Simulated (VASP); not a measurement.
A run of VASP 6.6.1 is set up as follows.

The input INCAR:

```
ALGO = Normal
EDIFF = 1E-6
ENCUT = 520
GGA = PS
ISIF = 2
ISMEAR = 0
LASPH = T
LCHARG = F
LREAL = F
LWAVE = F
NBANDS = 56
NELM = 60
PREC = Accurate
SIGMA = 0.0885
```

KPOINTS

```
k-points
0
Gamma
  4 4 4
```

Contents of POSCAR:

```
GaGeO3
1.0
    2.4826130000      4.3000060000      0.0000000000
   -2.4826130000      4.3000060000      0.0000000000
    0.0000000000     -2.8666700000      5.1387510000
Ga Ge O
2 2 6
Direct
    0.0000000000      0.0000000000      0.0000000000
    0.5000000000      0.5000000000      0.5000000000
    0.2500000000      0.2500000000      0.7500000000
    0.7500000000      0.7500000000      0.2500000000
    0.5520100000      0.2500000000      0.7500000000
    0.9479900000      0.5520100000      0.7500000000
    0.2500000000      0.9479900000      0.7500000000
    0.4479900000      0.7500000000      0.2500000000
    0.0520100000      0.4479900000      0.2500000000
    0.7500000000      0.0520100000      0.2500000000
```

Potentials or basis: VASP PAW PBE potentials, release 64 (Ga_d, Ge_d, O).

Run with:

```sh
$ cat potpaw_PBE.64/Ga_d/POTCAR potpaw_PBE.64/Ge_d/POTCAR potpaw_PBE.64/O/POTCAR > POTCAR
$ mpirun -np 1 vasp_std > vasp.out
```

Question: Predict the largest force.

Answer: 12.613 eV/Å.

Question: What does it give for the band gap on the k mesh?

Answer: None (metal or under the smearing width).

Question: What does it give for the pressure?

Answer: 62.5 GPa.

Stress tensor (GPa, compression positive):
```
91.31  0.00  0.00
 0.00 91.31  0.00
 0.00  0.00  4.88
```

Caveat: the k mesh is coarse (spacing up to 0.38 Å⁻¹), so the values aren't converged; the pressure on the cell as given is tens of GPa; the PAW data sets were made with another functional, which shifts forces and pressure a little.

Timing: the PBEsol single point behind this (10 atoms in its input) took 99 s of wall time on one MPI rank of AMD EPYC 7R13 (Zen 3). The host was shared with other jobs.
